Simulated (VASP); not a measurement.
Given:

```
CELL_PARAMETERS angstrom
     -1.65270     1.65270     1.65270
      1.65270    -1.65270     1.65270
      1.65270     1.65270    -1.65270
ATOMIC_POSITIONS crystal
  Nb 0.00000 0.00000 0.00000
```

These are PBE GGA, VASP's PBE PAW potentials (set 64) (plane waves; VASP) values and carry that method's errors. Numerical set-up: 480 eV cut-off, 14×14×14 Γ-centred mesh, first-order Methfessel-Paxton smearing of 0.10 eV, potentials Nb_sv.

Each row applies one change to this cell, which was relaxed at other settings and keeps the small stress of the first row; at a fixed cut-off the stress holds a Pulay part, so it need not integrate to ΔE exactly. Stress is in GPa, positive when the cell is compressed.

| change | ΔE (meV/atom) | σxx | σyy | σzz | largest shear component, with its sign (GPa) | largest force (eV/Å) |
|---|---|---|---|---|---|---|
| none | 0.0 | 0.49 | 0.49 | 0.49 | 0.00 | 0.000 |
| uniaxial strain of -0.5 % along y | 0.8 | 1.13 | 1.74 | 1.13 | 0.00 | 0.000 |
| uniaxial strain of -2.0 % along x | 7.5 | 5.65 | 3.15 | 3.15 | 0.00 | 0.000 |
| isotropic strain of -1.5 % | 23.4 | 8.70 | 8.70 | 8.70 | 0.00 | 0.000 |
| isotropic strain of -1.0 % | 11.1 | 5.79 | 5.79 | 5.79 | 0.00 | 0.000 |
| isotropic strain of +1.5 % | 14.6 | -6.41 | -6.41 | -6.41 | 0.00 | 0.000 |
| biaxial strain of -1.5 % in the xy plane | 12.1 | 6.39 | 6.39 | 4.66 | 0.00 | 0.000 |

Failed runs are left out, and for metals the shear rows, which the mesh's noise covers.

The compound is Nb in the bcc structure.
